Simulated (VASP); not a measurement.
Method: revPBE GGA, VASP's PBE PAW potentials (set 64) (plane waves; VASP 6.6.1).

VASP input:

INCAR:
```
# general
SYSTEM  = Rb
PREC    = Accurate
ENCUT   = 520   # plane-wave cut-off (eV)
LREAL   = .FALSE.
LASPH   = .TRUE.
ICHARG  = 11

# electronic loop
EDIFF   = 1E-7
NELM    = 100   # most electronic steps
ALGO    = Normal   # blocked Davidson
LMAXMIX = 4

# smearing
ISMEAR  = 0   # Gaussian
SIGMA   = 0.05   # width (eV)

# functional
GGA     = RE

# output
LWAVE   = .FALSE.
LCHARG  = .FALSE.
LORBIT  = 11
```

**KPOINTS**
```
k-points along high-symmetry lines
15
Line-mode
Reciprocal
  0.000000   0.000000   0.000000 ! GAMMA
  0.500000  -0.500000   0.500000 ! H

  0.500000  -0.500000   0.500000 ! H
  0.000000  -0.000000   0.500000 ! N

  0.000000  -0.000000   0.500000 ! N
  0.000000   0.000000   0.000000 ! GAMMA

  0.000000   0.000000   0.000000 ! GAMMA
  0.250000   0.250000   0.250000 ! P

  0.250000   0.250000   0.250000 ! P
  0.500000  -0.500000   0.500000 ! H

  0.250000   0.250000   0.250000 ! P
  0.000000  -0.000000   0.500000 ! N
```

File POSCAR:
```
Rb
1
   -2.9157822041     2.9157822041     2.9157822041
    2.9157822041    -2.9157822041     2.9157822041
    2.9157822041     2.9157822041    -2.9157822041
Rb
1
Direct
  0.0000000000   0.0000000000   0.0000000000
```

POTCAR, in this order: Rb_sv (PBE.64 set). Program: vasp_std. Read from the step before: CHGCAR.

Output

### OUTCAR
```
 ion  position               nearest neighbor table
   1  0.000  0.000  0.000-
  LATTYP: Found a body centered cubic cell.
 ALAT       =     5.8315644082
 Subroutine PRICEL returns:
 Original cell was already a primitive cell.
 Subroutine GETGRP returns: Found 48 space group operations
The static configuration has the point symmetry O_h .
The dynamic configuration has the point symmetry O_h .
 Subroutine INISYM returns: Found 48 space group operations
   k-points           NKPTS =     90   k-points in BZ     NKDIM =     90   number of bands    NBANDS=      8
   number of dos      NEDOS =    301   number of ions     NIONS =      1
   total plane-waves  NPLWV =  64000
   dimension x,y,z NGX =    40 NGY =   40 NGZ =   40
   dimension x,y,z NGXF=    80 NGYF=   80 NGZF=   80
   ions per type =               1
   PREC   = accura    normal or accurate (medium, high low for compatibility)
   ISTART =      0    job   : 0-new  1-cont  2-samecut
   ICHARG =     11    charge: 1-file 2-atom 10-const
   ISPIN  =      1    spin polarized calculation?
   LNONCOLLINEAR =      F non collinear calculations
   LSORBIT =      F    spin-orbit coupling
   INIWAV =      1    electr: 0-lowe 1-rand  2-diag
   ENCUT  =  520.0 eV  38.22 Ry    6.18 a.u.   9.39  9.39  9.39*2*pi/ulx,y,z
   NELM   =    100;   NELMIN=  2; NELMDL= -5     # of ELM steps
   EDIFF  = 0.1E-06   stopping-criterion for ELM
   LREAL  =      F    real-space projection
   NLSPLINE    = F    spline interpolate recip. space projectors
   LMAXMIX     =    4 max onsite mixed and CHGCAR
   VOSKOWN=      0    Vosko Wilk Nusair interpolation
   EDIFFG = 0.1E-05   stopping-criterion for IOM
   NSW    =      0    number of steps for IOM
   NBLOCK =      1;   KBLOCK =      1    inner block; outer block
   IBRION =     -1    ionic relax: 0-MD 1-quasi-New 2-CG
   NFREE  =      0    steps in history (QN), initial steepest desc. (CG)
   ISIF   =      2    stress and relaxation
   ISYM   =      2    0-nonsym 1-usesym 2-fastsym
   TEIN   =    0.0    initial temperature
   TEBEG  =    0.0;   TEEND  =   0.0 temperature during run
   SMASS  =  -3.00    Nose mass-parameter (am)
...
```

File OSZICAR:
```
       N       E                     dE             d eps       ncg     rms          rms(c)
DAV:   1     0.485906884849E+02    0.48591E+02   -0.32713E+03  1440   0.807E+02
DAV:   2     0.167978360196E+01   -0.46911E+02   -0.46175E+02  1624   0.138E+02
DAV:   3    -0.869386955114E+00   -0.25492E+01   -0.25438E+01  1816   0.386E+01
DAV:   4    -0.949503849877E+00   -0.80117E-01   -0.79984E-01  2368   0.557E+00
DAV:   5    -0.950241998591E+00   -0.73815E-03   -0.73813E-03  2088   0.427E-01
DAV:   6    -0.950251709953E+00   -0.97114E-05   -0.97114E-05  2416   0.332E-02
DAV:   7    -0.950251747382E+00   -0.37428E-07   -0.37389E-07  2048   0.210E-03
   1 F= -.95025175E+00 E0= -.94976157E+00  d E =-.980348E-03
```

**OUTCAR**
```
 val. band max:        0.3294002597   @ k =   0.0714   0.0714   0.4286

 cond. band min:       0.3415013230   @ k =   0.1071  -0.1071   0.5000



 k-point     1 :       0.0000    0.0000    0.0000
  band No.  band energies     occupation
      1     -29.0642      2.00000
      2     -13.1204      2.00000
      3     -13.1204      2.00000
      4     -13.1204      2.00000
      5      -1.9140      2.00000
      6       3.5784      0.00000
      7       3.5784      0.00000
      8       3.5784      0.00000

 k-point     2 :       0.0357   -0.0357    0.0357
  band No.  band energies     occupation
      1     -29.0642      2.00000
      2     -13.1215      2.00000
      3     -13.1209      2.00000
      4     -13.1209      2.00000
      5      -1.8861      2.00000
      6       3.5410      0.00000
      7       3.5410      0.00000
      8       3.5962      0.00000

 k-point     3 :       0.0714   -0.0714    0.0714
  band No.  band energies     occupation
      1     -29.0640      2.00000
      2     -13.1248      2.00000
      3     -13.1227      2.00000
      4     -13.1227      2.00000
      5      -1.8030      2.00000
      6       3.4430      0.00000
      7       3.4430      0.00000
      8       3.6492      0.00000

 k-point     4 :       0.1071   -0.1071    0.1071
  band No.  band energies     occupation
      1     -29.0636      2.00000
      2     -13.1299      2.00000
      3     -13.1255      2.00000
      4     -13.1255      2.00000
      5      -1.6662      2.00000
      6       3.3141      0.00000
      7       3.3141      0.00000
      8       3.6236      0.00000

 k-point     5 :       0.1429   -0.1429    0.1429
  band No.  band energies     occupation
      1     -29.0632      2.00000
      2     -13.1362      2.00000
      3     -13.1293      2.00000
      4     -13.1293      2.00000
      5      -1.4780      2.00000
      6       3.1814      0.00000
      7       3.1814      0.00000
      8       3.2451      0.00000
...
```

The density is held fixed in this step, so its total energy and stress have no physical meaning. Rb is a metal: the "val. band max" and "cond. band min" are only the highest filled and lowest empty levels among the k-points on the path, and their spacing is no band gap. The occupations, too, rest on a Fermi level found from these path points, not from a regular mesh.

The compound is Rb in the bcc structure. It was relaxed first, which changed the volume by +10 %.
